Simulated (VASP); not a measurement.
GdO:

```xyz
2
Lattice="2.8018 0.0000 0.0000 0.0000 2.8018 0.0000 0.0000 0.0000 2.8018" Properties=species:S:1:pos:R:3 pbc="T T T"
Gd    0.0000    0.0000    0.0000
O     1.4009    1.4009    1.4009
```

The cell comes from a database or a generator and needn't be the stable form of this composition.

Base run:

* Program: VASP 6.6.1
* Functional: PBE
* Potentials or basis: VASP PAW PBE potentials, release 64 (Gd, O)
* Cutoff: 520 eV
* k mesh: 7 × 7 × 7
* Occupations: gaussian, width 0.05 eV
* Spin: collinear spin, zero start
* Starting moments: [0.0, 0.0] μB

Its results: pressure 42.9 GPa; net moment 0.98 μB per cell; site moments Gd +0.94; O -0.01 μB.

Q: The run is repeated on the same cell with these changes: further incar settings from ALGO = Normal; EDIFF = 1e-07; NBANDS = 23 to ALGO = Normal; EDIFF = 1e-06; hubbard terms from none to Gd f U = 3 eV. What comes out?

A: Pressure 51.3 GPa; net moment 7.07 μB per cell; site moments Gd +6.84; O -0.02 μB.

Caveats: the pressure on the cell as given is tens of GPa; a cell with one magnetic atom can't hold antiferromagnetic order, which such compounds often take.

Wall times with 2 atoms in the input: PBE single point, 45 s; PBE+U single point, 54 s. They ran on one MPI rank of Intel Xeon Platinum 8488C (Sapphire Rapids). Launch command: `mpirun -np 1 vasp_std > vasp.out`. This isn't a like-for-like benchmark. The hosts were shared with other jobs.
